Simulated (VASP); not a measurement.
Input:

```
OSi62
1.0
   10.93707     0.00000     0.00000
    0.00000    10.93707     0.00000
    0.00000     0.00000    10.93707
Si O
62 1
Direct
  0.50000   0.00000   0.00000
  0.62500   0.12500   0.12500
  0.75000   0.25000   0.00000
  0.87500   0.37500   0.12500
  0.75000   0.00000   0.25000
  0.87500   0.12500   0.37500
  0.00000   0.00000   0.00000
  0.12500   0.12500   0.12500
  0.25000   0.25000   0.00000
  0.37500   0.37500   0.12500
  0.50000   0.50000   0.00000
  0.62500   0.62500   0.12500
  0.75000   0.75000   0.00000
  0.87500   0.87500   0.12500
  0.25000   0.00000   0.25000
  0.37500   0.12500   0.37500
  0.49576   0.24951   0.24713
  0.75117   0.49738   0.24679
  0.87500   0.62500   0.37500
  0.50000   0.00000   0.50000
  0.62500   0.12500   0.62500
  0.74973   0.24548   0.49602
  0.87500   0.37500   0.62500
  0.75000   0.00000   0.75000
  0.87500   0.12500   0.87500
  0.00000   0.50000   0.00000
  0.12500   0.62500   0.12500
  0.25000   0.75000   0.00000
  0.37500   0.87500   0.12500
  0.00000   0.25000   0.25000
  0.12500   0.37500   0.37500
  0.25000   0.50000   0.25000
  0.37500   0.62500   0.37500
  0.50000   0.75000   0.25000
  0.62500   0.87500   0.37500
  0.00000   0.00000   0.50000
  0.12500   0.12500   0.62500
  0.25000   0.25000   0.50000
  0.37500   0.37500   0.62500
  0.62500   0.62500   0.62500
  0.75000   0.75000   0.50000
  0.87500   0.87500   0.62500
  0.25000   0.00000   0.75000
  0.37500   0.12500   0.87500
  0.50000   0.25000   0.75000
  0.62500   0.37500   0.87500
  0.75000   0.50000   0.75000
  0.87500   0.62500   0.87500
  0.00000   0.75000   0.25000
  0.12500   0.87500   0.37500
  0.00000   0.50000   0.50000
  0.12500   0.62500   0.62500
  0.25000   0.75000   0.50000
  0.37500   0.87500   0.62500
  0.00000   0.25000   0.75000
  0.12500   0.37500   0.87500
  0.25000   0.50000   0.75000
  0.37500   0.62500   0.87500
  0.50000   0.75000   0.75000
  0.62500   0.87500   0.87500
  0.00000   0.75000   0.75000
  0.12500   0.87500   0.87500
  0.50097   0.49974   0.49870
```
Cell charge +1.

Method: PBE GGA, VASP's PBE PAW potentials (set 64) (plane waves; VASP). Settings: PREC = Normal, LREAL = Auto, ISYM = 0, NELECT = 253.0, EDIFF = 1E-5, 400 eV cut-off, 1×1×1 Γ-centred mesh, Gaussian smearing of 0.050 eV, potentials Si O. Starting moments (MAGMOM): 63*0.0159. The cell's moment is fixed (NUPDOWN = 1).

At this cut-off the stress carries a Pulay error, which pulls relaxed volumes low. The cell is charged, with a uniform compensating background. The supercell is sampled at Γ alone, which is coarse: total energies, pressure and levels can be off, energies of defects by several tenths of an eV.

Q: The ions are relaxed. Predict the relaxed structure.

A: 
```
OSi62
1.0
   10.93707     0.00000     0.00000
    0.00000    10.93707     0.00000
    0.00000     0.00000    10.93707
Si O
62 1
Direct
  0.49928   0.99738   0.99739
  0.62940   0.12139   0.12127
  0.75156   0.24834   0.99567
  0.87854   0.37041   0.12131
  0.75165   0.99584   0.24810
  0.87853   0.12141   0.37032
  0.00022   0.99960   0.99950
  0.12860   0.12352   0.12345
  0.25373   0.24954   0.99998
  0.37920   0.37642   0.12941
  0.49961   0.50017   0.00021
  0.62345   0.62053   0.12939
  0.75029   0.74602   0.99997
  0.87629   0.87118   0.12343
  0.25372   0.99995   0.24944
  0.37909   0.12929   0.37639
  0.50509   0.24401   0.24409
  0.75571   0.49442   0.24422
  0.87048   0.62064   0.37639
  0.49964   0.00019   0.50013
  0.62344   0.12940   0.62050
  0.75564   0.24428   0.49436
  0.87042   0.37647   0.62055
  0.75035   0.00004   0.74602
  0.87623   0.12356   0.87118
  0.00239   0.50061   0.99739
  0.12872   0.62200   0.12918
  0.24885   0.75091   0.00346
  0.37783   0.87112   0.12908
  0.00419   0.24831   0.24821
  0.12518   0.37518   0.37515
  0.25804   0.50012   0.26047
  0.38426   0.61598   0.39830
  0.49990   0.74201   0.26033
  0.62479   0.87484   0.37505
  0.00228   0.99744   0.50052
  0.12852   0.12907   0.62204
  0.25776   0.26020   0.50008
  0.38395   0.39781   0.61589
  0.60148   0.61595   0.61556
  0.73949   0.74205   0.50003
  0.87073   0.87112   0.62203
  0.24876   0.00348   0.75097
  0.37774   0.12905   0.87120
  0.49977   0.26019   0.74198
  0.62463   0.37520   0.87464
  0.73931   0.50019   0.74181
  0.87064   0.62203   0.87109
  0.99980   0.74609   0.24946
  0.12744   0.87234   0.37440
  0.99967   0.50024   0.50016
  0.12196   0.62712   0.62707
  0.25058   0.74937   0.50427
  0.37266   0.87806   0.62708
  0.99972   0.24956   0.74602
  0.12751   0.37447   0.87227
  0.25065   0.50429   0.74918
  0.37274   0.62712   0.87788
  0.49542   0.74937   0.74923
  0.62542   0.87235   0.87227
  0.99634   0.75091   0.75092
  0.12439   0.87533   0.87539
  0.46894   0.53167   0.53091
```
Cell charge +1. The cell ends with 1.00 μB, on the first 30 sites 0.01 0.00 0.00 0.00 0.00 0.00 0.00 0.00 0.00 0.00 0.00 0.00 0.00 0.00 0.00 0.00 0.00 0.00 0.00 0.00 0.00 0.00 0.00 0.00 0.00 0.01 0.01 0.00 0.01 0.00 μB.

Q: How much energy does the relaxation gain?

A: The energy (σ→0) changes by -29.3 meV/atom, in 20 ionic steps.

```tsv
step	E(σ→0) (eV)	max force (eV/Å)	pressure (GPa)	volume (Å³)
1	-338.1434	2.182	-1.62	1308.29
2	-338.7757	1.911	-1.77	1308.29
3	-339.2039	1.100	-1.83	1308.29
4	-339.5154	0.839	-1.89	1308.29
5	-339.5961	0.836	-1.92	1308.29
6	-339.7828	0.479	-1.96	1308.29
7	-339.8429	0.254	-1.98	1308.29
8	-339.8720	0.262	-1.98	1308.29
9	-339.8950	0.269	-1.97	1308.29
10	-339.9230	0.210	-1.96	1308.29
11	-339.9506	0.212	-1.95	1308.29
12	-339.9674	0.104	-1.94	1308.29
13	-339.9679	0.138	-1.94	1308.29
14	-339.9780	0.049	-1.93	1308.29
15	-339.9801	0.071	-1.93	1308.29
16	-339.9843	0.041	-1.93	1308.29
17	-339.9844	0.042	-1.93	1308.29
18	-339.9857	0.033	-1.94	1308.29
19	-339.9857	0.033	-1.94	1308.29
20	-339.9864	0.023	-1.95	1308.29
```

The cell is a supercell with a defect, built from Si (diamond): O_Si-vac_Si, charge +1.
